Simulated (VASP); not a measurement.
Consider the following.

```
NaF
1.0
    0.00000     2.34605     2.34605
    2.34605     0.00000     2.34605
    2.34605     2.34605     0.00000
Na F
1 1
Direct
  0.00000   0.00000   0.00000
  0.50000   0.50000   0.50000
```

The numbers are results of PBE GGA, VASP's PBE PAW potentials (set 64) (plane waves; VASP), not measurements. Numerical set-up: 520 eV cut-off, 12×12×12 Γ-centred mesh, Gaussian smearing of 0.010 eV, potentials Na_pv F.

Problem. Give the direction-averaged independent-particle dielectric function (no local fields, no excitons; a broadening of 0.1 eV leaves a tail below the gap, and fine structure carries the noise of the k-mesh).

Solution. 
```tsv
ħω (eV)	ε₁	ε₂
0.00	1.86	0.00
0.30	1.86	0.00
0.60	1.86	0.00
0.90	1.86	0.00
1.20	1.87	0.00
1.50	1.87	0.00
1.80	1.88	0.00
2.10	1.89	0.00
2.40	1.89	0.00
2.70	1.90	0.00
3.10	1.92	0.01
3.40	1.93	0.01
3.70	1.95	0.01
4.00	1.97	0.01
4.30	2.00	0.01
4.60	2.03	0.01
4.90	2.06	0.01
5.20	2.11	0.02
5.50	2.17	0.02
5.80	2.26	0.04
6.20	2.46	0.19
6.50	2.30	0.38
6.80	2.45	0.52
7.10	2.03	0.62
7.40	2.37	0.55
7.70	2.04	0.78
8.00	2.12	0.62
8.30	2.12	0.52
8.60	1.96	1.02
8.90	2.02	0.81
9.30	2.13	0.52
9.60	2.00	1.10
9.90	1.86	0.78
10.20	1.91	0.74
10.50	2.10	0.98
10.80	1.73	1.12
11.10	1.60	0.89
11.40	1.61	1.05
11.70	1.65	0.77
12.10	1.56	0.74
```
ε₂ sets in at the direct gap of 6.1 eV and rises broadly above it; the separate peaks on that rise are largely noise of the 12×12×12 mesh and shouldn't be read as transitions of NaF. ε₁(0) averages 1.86, so the electronic refractive index below the gap tends to √1.86 = 1.36.

The compound is NaF in the rock salt structure. It was relaxed first.
